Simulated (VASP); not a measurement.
Level of theory: PBEsol GGA, VASP's PBE PAW potentials (set 64) (plane waves; VASP).

The input files of a VASP run:

**POSCAR**
```
YN
3.4333660
  0.0000000000   0.7071067476   0.7071067476
  0.7071067476   0.0000000000   0.7071067476
  0.7071067476   0.7071067476   0.0000000000
Y N
1 1
Cart
  0.0000000000   0.0000000000   0.0000000000
  0.7071067476   0.7071067476   0.7071067476
```

**KPOINTS**
```
k-points along high-symmetry lines
15
Line-mode
Reciprocal
  0.000000   0.000000   0.000000 ! GAMMA
  0.500000   0.000000   0.500000 ! X

  0.500000   0.000000   0.500000 ! X
  0.625000   0.250000   0.625000 ! U

  0.375000   0.375000   0.750000 ! K
  0.000000   0.000000   0.000000 ! GAMMA

  0.000000   0.000000   0.000000 ! GAMMA
  0.500000   0.500000   0.500000 ! L

  0.500000   0.500000   0.500000 ! L
  0.500000   0.250000   0.750000 ! W

  0.500000   0.250000   0.750000 ! W
  0.500000   0.000000   0.500000 ! X
```

**INCAR**
```
LORBIT=11
LWAVE=F
NELM=100   ! most electronic steps
LCHARG=F
SYSTEM=YN
SIGMA=0.05
GGA=PS
ENCUT=520   ! plane-wave cut-off (eV)
ISMEAR=0
LASPH=T   ! aspherical one-centre terms
PREC=Accurate
LREAL=F
EDIFF=1E-7   ! SCF stop (eV)
ALGO=Normal
LMAXMIX=4   ! l cut-off of mixed one-centre charges
ICHARG=11   ! fixed density
```

POTCAR, in this order: Y_sv N (PBE.64 set). Program: vasp_std. Read from the step before: CHGCAR.

What VASP printed:

OUTCAR:
```
 ion  position               nearest neighbor table
   1  0.000  0.000  0.000-   2 2.43   2 2.43   2 2.43   2 2.43   2 2.43   2 2.43
   2  0.500  0.500  0.500-   1 2.43   1 2.43   1 2.43   1 2.43   1 2.43   1 2.43
  LATTYP: Found a face centered cubic cell.
 ALAT       =     4.8555125312
 Subroutine PRICEL returns:
 Original cell was already a primitive cell.
 Subroutine GETGRP returns: Found 48 space group operations
The static configuration has the point symmetry O_h .
The dynamic configuration has the point symmetry O_h .
 Subroutine INISYM returns: Found 48 space group operations
   k-points           NKPTS =     90   k-points in BZ     NKDIM =     90   number of bands    NBANDS=     12
   number of dos      NEDOS =    301   number of ions     NIONS =      2
   total plane-waves  NPLWV =  21952
   dimension x,y,z NGX =    28 NGY =   28 NGZ =   28
   dimension x,y,z NGXF=    56 NGYF=   56 NGZF=   56
   ions per type =               1   1
   PREC   = accura    normal or accurate (medium, high low for compatibility)
   ISTART =      0    job   : 0-new  1-cont  2-samecut
   ICHARG =     11    charge: 1-file 2-atom 10-const
   ISPIN  =      1    spin polarized calculation?
   LNONCOLLINEAR =      F non collinear calculations
   LSORBIT =      F    spin-orbit coupling
   INIWAV =      1    electr: 0-lowe 1-rand  2-diag
   ENCUT  =  520.0 eV  38.22 Ry    6.18 a.u.   6.38  6.38  6.38*2*pi/ulx,y,z
   NELM   =    100;   NELMIN=  2; NELMDL= -5     # of ELM steps
   EDIFF  = 0.1E-06   stopping-criterion for ELM
   LREAL  =      F    real-space projection
   NLSPLINE    = F    spline interpolate recip. space projectors
   LMAXMIX     =    4 max onsite mixed and CHGCAR
   VOSKOWN=      0    Vosko Wilk Nusair interpolation
   EDIFFG = 0.1E-05   stopping-criterion for IOM
   NSW    =      0    number of steps for IOM
   NBLOCK =      1;   KBLOCK =      1    inner block; outer block
   IBRION =     -1    ionic relax: 0-MD 1-quasi-New 2-CG
   NFREE  =      0    steps in history (QN), initial steepest desc. (CG)
   ISIF   =      2    stress and relaxation
   ISYM   =      2    0-nonsym 1-usesym 2-fastsym
   TEIN   =    0.0    initial temperature
   TEBEG  =    0.0;   TEEND  =   0.0 temperature during run
...
```

### OSZICAR
```
       N       E                     dE             d eps       ncg     rms          rms(c)
DAV:   1     0.523289150772E+02    0.52329E+02   -0.88597E+03  2160   0.134E+03
DAV:   2    -0.132358433822E+02   -0.65565E+02   -0.60404E+02  2684   0.249E+02
DAV:   3    -0.166025959474E+02   -0.33668E+01   -0.32376E+01  3020   0.458E+01
DAV:   4    -0.167181509873E+02   -0.11556E+00   -0.11427E+00  2848   0.789E+00
DAV:   5    -0.167206723948E+02   -0.25214E-02   -0.25198E-02  2932   0.910E-01
DAV:   6    -0.167207019135E+02   -0.29519E-04   -0.29518E-04  2912   0.894E-02
DAV:   7    -0.167207024669E+02   -0.55341E-06   -0.55309E-06  2812   0.913E-03
DAV:   8    -0.167207024875E+02   -0.20617E-07   -0.20621E-07  1888   0.117E-03
   1 F= -.16720702E+02 E0= -.16719608E+02  d E =-.218988E-02
```

File OUTCAR:
```
 val. band max:        4.1304851205   @ k =   0.0000   0.0000   0.0000

 cond. band min:       4.2006698412   @ k =   0.5000   0.0000   0.5000



 k-point     1 :       0.0000    0.0000    0.0000
  band No.  band energies     occupation
      1     -36.4742      2.00000
      2     -16.1240      2.00000
      3     -16.1240      2.00000
      4     -16.1240      2.00000
      5      -8.7884      2.00000
      6       4.1305      1.81467
      7       4.1305      1.81467
      8       4.1305      1.81466
      9       7.2543      0.00000
     10       7.2543      0.00000
     11       7.2543      0.00000
     12       8.3928      0.00000

 k-point     2 :       0.0357    0.0000    0.0357
  band No.  band energies     occupation
      1     -36.4720      2.00000
      2     -16.1426      2.00000
      3     -16.1286      2.00000
      4     -16.1286      2.00000
      5      -8.7551      2.00000
      6       3.9412      2.00000
      7       4.0988      1.97362
      8       4.0988      1.97362
      9       7.1882      0.00000
     10       7.3423      0.00000
     11       7.3423      0.00000
     12       8.4860      0.00000

 k-point     3 :       0.0714    0.0000    0.0714
  band No.  band energies     occupation
      1     -36.4655      2.00000
      2     -16.1959      2.00000
      3     -16.1420      2.00000
      4     -16.1420      2.00000
      5      -8.6607      2.00000
      6       3.4769      2.00000
      7       4.0162      1.99999
      8       4.0162      1.99999
      9       7.0030      0.00000
     10       7.5920      0.00000
     11       7.5920      0.00000
     12       8.6565      0.00000

 k-point     4 :       0.1071    0.0000    0.1071
  band No.  band energies     occupation
      1     -36.4550      2.00000
      2     -16.2774      2.00000
      3     -16.1636      2.00000
      4     -16.1636      2.00000
      5      -8.5203      2.00000
      6       2.9122      2.00000
      7       3.9099      2.00000
...
```

The density is held fixed in this step, so its total energy and stress have no physical meaning.

The compound is YN in the rock salt structure. It was relaxed first.
